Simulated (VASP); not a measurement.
A periodic (001) film of ZnSe (zinc blende, a bulk cell without vacuum), strained in the plane along a face diagonal of the cubic cell. The other in-plane axis is held at its unstrained LDA length, normal axis and ions are relaxed with LDA. Gaps from mBJ in VASP (PAW) without spin-orbit coupling, over mesh and path in the film cell's folded zone.

```
strain (%)  gap (eV)
----------  --------
-1             2.934
+1             2.923
```

Problem. Take the line through the two rows and predict the gap at -2 %.

Solution. The slope is -0.006 eV per cent, which gives 2.929 + (-0.006)(-2) = 2.94 eV. The run gave 2.89 eV, -0.05 eV from the line, so the dependence isn't linear over this range. The two rows lie on either side of zero strain, where the valence top is degenerate. Strain of either sign splits it and pushes one band up, which narrows the gap both ways, and a line drawn across zero strain misses this.

Runs of the series that failed, ran out of time, didn't relax or are held back are left out.

The compound is ZnSe in the zinc blende structure.
